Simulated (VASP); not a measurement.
A convergence study with VASP on Ca (fcc): a few settings are varied, all else stays as given below, so the limit is that of these other settings. The cell's lengths are 1 % over those of the tabulated start, so it is off equilibrium.

```
Ca
1.0
    0.00000     2.81790     2.81790
    2.81790     0.00000     2.81790
    2.81790     2.81790     0.00000
Ca
1
Direct
  0.00000   0.00000   0.00000
```

These are PBE GGA, VASP's PBE PAW potentials (set 64) (plane waves; VASP 6.6.1) values and carry that method's errors. The last row used: LREAL = Auto, 600 eV cut-off, 10×10×10 Γ-centred mesh, first-order Methfessel-Paxton smearing of 0.10 eV, potentials Ca_sv.

```tsv
setting	E (eV/atom)	pressure (GPa)	plane waves
ENCUT = 300, LREAL = .FALSE., PREC = Normal	-1.9311	-1.09	544
ENCUT = 400, LREAL = .FALSE., PREC = Normal	?	-0.94	869
ENCUT = 500, LREAL = .FALSE., PREC = Normal	-1.9240	-0.94	1158
ENCUT = 600, LREAL = .FALSE., PREC = Normal	-1.9240	-0.92	1524
ENCUT = 500, LREAL = .FALSE., PREC = Accurate	-1.9240	-0.94	1158
ENCUT = 600, LREAL = .FALSE., PREC = Accurate	-1.9240	-0.92	1524
ENCUT = 300, LREAL = Auto, PREC = Normal	-1.9309	-1.09	544
ENCUT = 400, LREAL = Auto, PREC = Normal	-1.9247	-0.94	869
ENCUT = 500, LREAL = Auto, PREC = Normal	-1.9239	?	1158
ENCUT = 600, LREAL = Auto, PREC = Normal	-1.9240	-0.92	1524
ENCUT = 300, LREAL = Auto, PREC = Accurate	-1.9309	-1.09	544
ENCUT = 400, LREAL = Auto, PREC = Accurate	-1.9247	-0.94	869
ENCUT = 500, LREAL = Auto, PREC = Accurate	-1.9239	-0.94	1158
ENCUT = 600, LREAL = Auto, PREC = Accurate	-1.9240	-0.91	1524
```

**Question.** Some entries are withheld; supply them.

**Answer.** 
- ENCUT = 400, LREAL = .FALSE., PREC = Normal, E (eV/atom): -1.9248
- ENCUT = 500, LREAL = Auto, PREC = Normal, pressure (GPa): -0.93

Left out are rungs that failed or repeat a setting and relaxations that didn't move; long series are thinned to 24 rows.

The compound is Ca in the fcc structure. The cell was not relaxed at this level.
